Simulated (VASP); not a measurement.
Output of a VASP run:

### OUTCAR
```
 ion  position               nearest neighbor table
   1  0.000  0.000  0.000-   4 3.05   5 3.05   5 3.05   4 3.05   5 3.05   4 3.05
   2  0.333  0.667  0.633-   5 2.79   5 2.79   5 2.79   4 2.90   3 3.21   3 3.21   3 3.21
   3  0.667  0.333  0.367-   4 2.79   4 2.79   4 2.79   5 2.90   2 3.21   2 3.21   2 3.21
   4  0.333  0.667  0.224-   3 2.79   3 2.79   3 2.79   2 2.90   1 3.05   1 3.05   1 3.05
   5  0.667  0.333  0.776-   2 2.79   2 2.79   2 2.79   3 2.90   1 3.05   1 3.05   1 3.05
  LATTYP: Found a hexagonal cell.
 ALAT       =     4.5027897115
 C/A-ratio  =     1.5776195059
 Subroutine PRICEL returns:
 Original cell was already a primitive cell.
 Subroutine GETGRP returns: Found 12 space group operations
The static configuration has the point symmetry D_3d.
The dynamic configuration has the point symmetry D_3d.
 Subroutine INISYM returns: Found 12 space group operations
 Subroutine IBZKPT returns following result:
 Found     17 irreducible k-points:

 Following reciprocal coordinates:
            Coordinates               Weight
  0.000000  0.000000  0.000000      1.000000
  0.166667 -0.000000  0.000000      6.000000
  0.333333 -0.000000  0.000000      6.000000
  0.500000  0.000000  0.000000      3.000000
  0.166667  0.166667  0.000000      6.000000
  0.333333  0.166667  0.000000     12.000000
  0.333333  0.333333  0.000000      2.000000
  0.000000  0.000000  0.333333      2.000000
  0.166667 -0.000000  0.333333      6.000000
 -0.000000  0.166667  0.333333      6.000000
  0.333333 -0.000000  0.333333      6.000000
 -0.000000  0.333333  0.333333      6.000000
  0.500000  0.000000  0.333333      6.000000
  0.166667  0.166667  0.333333     12.000000
  0.333333  0.166667  0.333333     12.000000
 -0.166667  0.500000  0.333333     12.000000
  0.333333  0.333333  0.333333      4.000000
   k-points           NKPTS =     17   k-points in BZ     NKDIM =     17   number of bands    NBANDS=     12
   number of dos      NEDOS =    301   number of ions     NIONS =      5
   total plane-waves  NPLWV =  69984
   dimension x,y,z NGX =    36 NGY =   36 NGZ =   54
   dimension x,y,z NGXF=    72 NGYF=   72 NGZF=  108
   ions per type =               3   2
   PREC   = accura    normal or accurate (medium, high low for compatibility)
   ISTART =      0    job   : 0-new  1-cont  2-samecut
   ICHARG =      2    charge: 1-file 2-atom 10-const
   ISPIN  =      1    spin polarized calculation?
   LNONCOLLINEAR =      F non collinear calculations
   LSORBIT =      F    spin-orbit coupling
   INIWAV =      1    electr: 0-lowe 1-rand  2-diag
   ENCUT  =  500.0 eV  36.75 Ry    6.06 a.u.   8.21  8.21 12.95*2*pi/ulx,y,z
   NELM   =    100;   NELMIN=  2; NELMDL= -5     # of ELM steps
   EDIFF  = 0.1E-05   stopping-criterion for ELM
   LREAL  =      F    real-space projection
   NLSPLINE    = F    spline interpolate recip. space projectors
   LMAXMIX     =    4 max onsite mixed and CHGCAR
   VOSKOWN=      0    Vosko Wilk Nusair interpolation
   EDIFFG = -.2E-01   stopping-criterion for IOM
   NSW    =     40    number of steps for IOM
   NBLOCK =      1;   KBLOCK =     40    inner block; outer block
   IBRION =      2    ionic relax: 0-MD 1-quasi-New 2-CG
   NFREE  =      1    steps in history (QN), initial steepest desc. (CG)
   ISIF   =      3    stress and relaxation
   ISYM   =      2    0-nonsym 1-usesym 2-fastsym
   TEIN   =    0.0    initial temperature
   TEBEG  =    0.0;   TEEND  =   0.0 temperature during run
   SMASS  =  -3.00    Nose mass-parameter (am)
   PSTRESS=    0.0 pullay stress
   NELECT =      16.0000    total number of electrons
   EFERMI =   0.00;   METHOD = LEGACY
   ISMEAR =     0;   SIGMA  =   0.05  broadening in eV -4-tet -1-fermi 0-gaus
   IALGO  =     38    algorithm
   LDIAG  =      T    sub-space diagonalisation (order eigenvalues)
   IMIX   =      4    mixing-type and parameters
     AMIX     =   0.40;   BMIX     =  1.00
     AMIX_MAG =   1.60;   BMIX_MAG =  1.00
     AMIN     =   0.10
   GGA     = CA    functional components
   VOSKOWN =     0    Vosko Wilk Nusair interpolation
   LHFCALC =     F    Hartree Fock is set to
...
```

OSZICAR:
```
       N       E                     dE             d eps       ncg     rms          rms(c)
DAV:   1     0.522634815248E+02    0.52263E+02   -0.51621E+03   408   0.980E+02
DAV:   2    -0.131135448530E+02   -0.65377E+02   -0.61124E+02   504   0.145E+02
DAV:   3    -0.176761902515E+02   -0.45626E+01   -0.43010E+01   536   0.403E+01
DAV:   4    -0.177616009831E+02   -0.85411E-01   -0.85276E-01   484   0.587E+00
DAV:   5    -0.177629138227E+02   -0.13128E-02   -0.13125E-02   504   0.888E-01    0.470E+00
DAV:   6    -0.171951842637E+02    0.56773E+00   -0.77118E-01   436   0.406E+00    0.282E+00
DAV:   7    -0.170687079018E+02    0.12648E+00   -0.47948E-01   496   0.326E+00    0.104E+00
DAV:   8    -0.170634620041E+02    0.52459E-02   -0.23620E-02   464   0.960E-01    0.506E-02
DAV:   9    -0.170633840324E+02    0.77972E-04   -0.78768E-04   484   0.204E-01    0.327E-02
DAV:  10    -0.170633883942E+02   -0.43618E-05   -0.53582E-05   488   0.504E-02    0.118E-02
DAV:  11    -0.170633904041E+02   -0.20098E-05   -0.83626E-06   460   0.167E-02    0.446E-03
DAV:  12    -0.170633899115E+02    0.49260E-06   -0.24968E-06   388   0.849E-03
   1 F= -.17063390E+02 E0= -.17063330E+02  d E =-.170634E+02
```

OUTCAR:
```
------------------------ aborting loop because EDIFF is reached ----------------------------------------
  FORCE on cell =-STRESS in cart. coord.  units (eV):
  Direction    XX          YY          ZZ          XY          YZ          ZX
  --------------------------------------------------------------------------------------
  Total       -0.0633745     -0.0633745      0.0568213      0.0000000      0.0000000      0.0000000
  in kB       -0.8140426     -0.8140427      0.7298674      0.0000000      0.0000000      0.0000000
  external PRESSURE =      -0.2994060 kB  Pullay stress =       0.0000000 kB
  volume of cell :      124.73
      direct lattice vectors                 reciprocal lattice vectors
     2.251394790 -3.899530316  0.000000000     0.222084551 -0.128220570  0.000000000
     2.251394790  3.899530316  0.000000000     0.222084551  0.128220570  0.000000000
     0.000000000  0.000000000  7.103688880     0.000000000  0.000000000  0.140771931
 POSITION                                       TOTAL-FORCE (eV/Angst)
 -----------------------------------------------------------------------------------
      0.00000      0.00000      0.00000         0.000000      0.000000      0.000000
      2.25139      1.29985      4.49425         0.000000      0.000000     -0.006826
      2.25139     -1.29985      2.60944         0.000000      0.000000      0.006826
      2.25139      1.29985      1.59217        -0.000000     -0.000000      0.007484
      2.25139     -1.29985      5.51152        -0.000000      0.000000     -0.007484
 -----------------------------------------------------------------------------------
    total drift:                                0.000000      0.000000      0.000000
  FREE ENERGIE OF THE ION-ELECTRON SYSTEM (eV)
  ---------------------------------------------------
  free  energy   TOTEN  =       -17.0633899115 eV

  energy  without entropy=      -17.0632706829  energy(sigma->0) =      -17.06333030

 reached required accuracy - stopping structural energy minimisation
```
(Selected blocks of OUTCAR.)

POSCAR:
```
Mg3Sb2
1
    2.2513947896    -3.8995303163     0.0000000000
    2.2513947896     3.8995303163     0.0000000000
    0.0000000000     0.0000000000     7.1036888799
Mg Sb
3 2
Direct
  1.0000000000   1.0000000000   0.0000000000
  0.3333330000   0.6666670000   0.6326640209
  0.6666670000   0.3333330000   0.3673359791
  0.3333330000   0.6666670000   0.2241332862
  0.6666670000   0.3333330000   0.7758667138
```

### Question
Reconstruct the remaining input files.

### Answer
This is not unique; one that fits is the input of the run itself, LDA (Ceperley-Alder, Perdew-Zunger), plane waves, VASP's LDA PAW potentials (set 64).

### INCAR
```
ALGO = Normal
EDIFF = 1E-6
EDIFFG = -0.02
ENCUT = 500
IBRION = 2
ISIF = 3
ISMEAR = 0
LASPH = .TRUE.
LCHARG = .FALSE.
LMAXMIX = 4
LREAL = .FALSE.
LWAVE = .FALSE.
NELM = 100
NSW = 40
PREC = Accurate
SIGMA = 0.05
SYSTEM = Mg3Sb2
```

### KPOINTS
```
Automatic
0
Gamma
  6 6 3
0 0 0
```

POTCAR, in this order: Mg Sb (LDA.64 set). Program: vasp_std.

The compound is Mg3Sb2 in the a-la2o3 structure. It was relaxed first.
